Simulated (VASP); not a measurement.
Computed with r2SCAN meta-GGA, VASP's PBE PAW potentials (set 64) (plane waves; VASP).

The input files of a VASP run:

INCAR:
```
# general
SYSTEM   =  Cs(211) slab
PREC     =  Normal
ENCUT    =  400   # plane-wave cut-off (eV)
LREAL    =  .FALSE.
LASPH    =  .TRUE.

# electronic loop
EDIFF    =  1E-6
NELM     =  100   # most electronic steps
NELMIN   =  4
ALGO     =  Normal
LMAXMIX  =  4   # l cut-off of mixed one-centre charges
LMIXTAU  =  .TRUE.

# smearing
ISMEAR   =  1   # Methfessel-Paxton
SIGMA    =  0.1

# functional
METAGGA  =  R2SCAN

# output
LWAVE    =  .FALSE.
LCHARG   =  .FALSE.
LORBIT   =  11   # lm-projected
LVHAR    =  .TRUE.

# other
LDIPOL   =  .TRUE.
IDIPOL   =  3
DIPOL    =  0.5 0.5 0.5
```

File KPOINTS:
```
Automatic mesh
0
Gamma
5 3 1
0 0 0
```

### POSCAR
```
Cs(211) slab
51.293870
  0.1058190856   0.0000000000   0.0000000000
  0.0000000000   0.1728018474   0.0000000000
  0.0000000000   0.0000000000   0.4999999996
Cs
4
Direct
  0.4413221045   0.7500000000   0.3654440008
  0.9149811436   0.2500000000   0.4456128075
  0.0850188564   0.7500000000   0.5543871925
  0.5586778955   0.2500000000   0.6345559992
```

POTCAR, in this order: Cs_sv (PBE.64 set). Program: vasp_std. Read from the step before: WAVECAR.

The resulting files:

OUTCAR:
```
 ion  position               nearest neighbor table
   1  0.441  0.750  0.365-
   2  0.915  0.250  0.446-
   3  0.085  0.750  0.554-
   4  0.559  0.250  0.635-
  LATTYP: Found a simple orthorhombic cell.
 ALAT       =     5.4278704221
 B/A-ratio  =     1.6329932014
 C/A-ratio  =     4.7250455491
 Subroutine PRICEL returns:
 Original cell was already a primitive cell.
 Subroutine GETGRP returns: Found  4 space group operations
The static configuration has the point symmetry S_2 .
 The point group associated with its full space group is C_2h.
The dynamic configuration has the point symmetry S_2 .
 Subroutine INISYM returns: Found  4 space group operations
 Subroutine IBZKPT returns following result:
 Found      6 irreducible k-points:

 Following reciprocal coordinates:
            Coordinates               Weight
  0.000000  0.000000  0.000000      1.000000
  0.200000  0.000000  0.000000      2.000000
  0.400000  0.000000  0.000000      2.000000
  0.000000  0.333333  0.000000      2.000000
  0.200000  0.333333  0.000000      4.000000
  0.400000  0.333333  0.000000      4.000000
   k-points           NKPTS =      6   k-points in BZ     NKDIM =      6   number of bands    NBANDS=     22
   number of dos      NEDOS =    301   number of ions     NIONS =      4
   total plane-waves  NPLWV = 169344
   dimension x,y,z NGX =    28 NGY =   48 NGZ =  126
   dimension x,y,z NGXF=    56 NGYF=   96 NGZF=  252
   ions per type =               4
   PREC   = normal    normal or accurate (medium, high low for compatibility)
   ISTART =      1    job   : 0-new  1-cont  2-samecut
   ICHARG =      0    charge: 1-file 2-atom 10-const
   ISPIN  =      1    spin polarized calculation?
   LNONCOLLINEAR =      F non collinear calculations
   LSORBIT =      F    spin-orbit coupling
   INIWAV =      1    electr: 0-lowe 1-rand  2-diag
...
```

File OSZICAR:
```
       N       E                     dE             d eps       ncg     rms          rms(c)
DAV:   1    -0.996494149490E+02   -0.99649E+02   -0.24453E-03   264   0.319E-01    0.455E-03
DAV:   2    -0.996494309164E+02   -0.15967E-04   -0.12958E-04   324   0.783E-02    0.396E-03
DAV:   3    -0.996494349372E+02   -0.40208E-05   -0.44118E-06   234   0.115E-02    0.353E-03
DAV:   4    -0.996494364914E+02   -0.15542E-05   -0.43942E-05   288   0.332E-02    0.195E-03
DAV:   5    -0.996494310092E+02    0.54823E-05   -0.43841E-05   276   0.423E-02    0.144E-03
DAV:   6    -0.996494278251E+02    0.31841E-05   -0.54562E-05   270   0.504E-02    0.916E-04
DAV:   7    -0.996494437293E+02   -0.15904E-04   -0.20548E-05   264   0.299E-02    0.743E-04
DAV:   8    -0.996494463739E+02   -0.26445E-05   -0.78553E-06   180   0.210E-02    0.547E-04
DAV:   9    -0.996494513565E+02   -0.49826E-05   -0.49700E-06   180   0.168E-02    0.338E-04
DAV:  10    -0.996494523380E+02   -0.98152E-06   -0.82714E-06   212   0.178E-02
   1 F= -.99649452E+02 E0= -.99651190E+02  d E =0.521404E-02
```

**OUTCAR**
```
------------------------ aborting loop because EDIFF is reached ----------------------------------------
  FORCE on cell =-STRESS in cart. coord.  units (eV):
  Direction    XX          YY          ZZ          XY          YZ          ZX
  --------------------------------------------------------------------------------------
  Total        0.2320811      0.0371761     -0.1171335      0.0000000      0.0000000     -0.1156721
  in kB        0.3013503      0.0482721     -0.1520943      0.0000000      0.0000000     -0.1501967
  external PRESSURE =       0.0658427 kB  Pullay stress =       0.0000000 kB
  volume of cell :     1233.90
      direct lattice vectors                 reciprocal lattice vectors
     5.427870422  0.000000000  0.000000000     0.184234317  0.000000000  0.000000000
     0.000000000  8.863675498  0.000000000     0.000000000  0.112820015  0.000000000
     0.000000000  0.000000000 25.646934979     0.000000000  0.000000000  0.038991014
 POSITION                                       TOTAL-FORCE (eV/Angst)
 -----------------------------------------------------------------------------------
      2.39544      6.64776      9.37252         0.015977      0.000000      0.015032
      4.96640      2.21592     11.42860         0.002769      0.000000     -0.019691
      0.46147      6.64776     14.21833        -0.002769      0.000000      0.019691
      3.03243      2.21592     16.27442        -0.015977      0.000000     -0.015032
 -----------------------------------------------------------------------------------
    total drift:                                0.000000      0.000000     -0.000000
  FREE ENERGIE OF THE ION-ELECTRON SYSTEM (eV)
  ---------------------------------------------------
  free  energy   TOTEN  =       -99.6494523380 eV

  energy  without entropy=      -99.6546663780  energy(sigma->0) =      -99.65119035

 total charge

# of ion       s       p       d       tot
------------------------------------------
    1        1.879   4.699   0.006   6.584
    2        1.879   4.701   0.006   6.586
    3        1.879   4.701   0.006   6.586
    4        1.879   4.699   0.006   6.584
--------------------------------------------------
tot          7.516  18.801   0.024  26.340
```
(Selected blocks of OUTCAR.)

### OUTCAR
```
 val. band max:       -1.0658517614   @ k =   0.2000   0.3333   0.0000

 cond. band min:      -0.8626654405   @ k =   0.0000   0.3333   0.0000


 Fermi energy:        -0.9780237358

 k-point     1 :       0.0000    0.0000    0.0000
  band No.  band energies     occupation
      1     -26.0674      2.00000
      2     -26.0673      2.00000
      3     -25.7288      2.00000
      4     -25.7257      2.00000
      5     -12.5175      2.00000
      6     -12.5172      2.00000
      7     -12.4930      2.00000
      8     -12.4909      2.00000
      9     -12.4361      2.00000
     10     -12.4359      2.00000
     11     -12.1809      2.00000
     12     -12.1757      2.00000
     13     -12.1629      2.00000
     14     -12.1189      2.00000
     15     -12.1154      2.00000
     16     -12.1152      2.00000
     17      -2.4287      2.00000
     18      -1.7285      2.00000
     19      -0.7114     -0.00107
     20      -0.5488     -0.00000
     21      -0.1769     -0.00000
     22       0.0617     -0.00000

 k-point     2 :       0.2000    0.0000    0.0000
  band No.  band energies     occupation
      1     -26.0665      2.00000
      2     -26.0665      2.00000
      3     -25.7280      2.00000
      4     -25.7249      2.00000
      5     -12.5151      2.00000
      6     -12.5143      2.00000
      7     -12.4887      2.00000
      8     -12.4872      2.00000
      9     -12.4636      2.00000
     10     -12.4631      2.00000
     11     -12.1783      2.00000
     12     -12.1737      2.00000
     13     -12.1617      2.00000
     14     -12.1444      2.00000
     15     -12.1408      2.00000
     16     -12.1139      2.00000
     17      -2.1432      2.00000
     18      -1.4543      2.00000
     19      -0.5178     -0.00000
     20      -0.2957     -0.00000
     21      -0.1746     -0.00000
     22       0.1505     -0.00000

 k-point     3 :       0.4000    0.0000    0.0000
  band No.  band energies     occupation
      1     -26.0651      2.00000
...
```

Unless said otherwise, spin-orbit coupling is left out, though it shifts the bands of the heavy elements here.

The cell is a thin slab with vacuum, built from Cs (bcc): (211) face. It is a metal: the printed "val. band max" and "cond. band min" are only the highest filled and lowest empty levels on the coarse 5 × 3 × 1 k-mesh, and the space between them is no band gap.
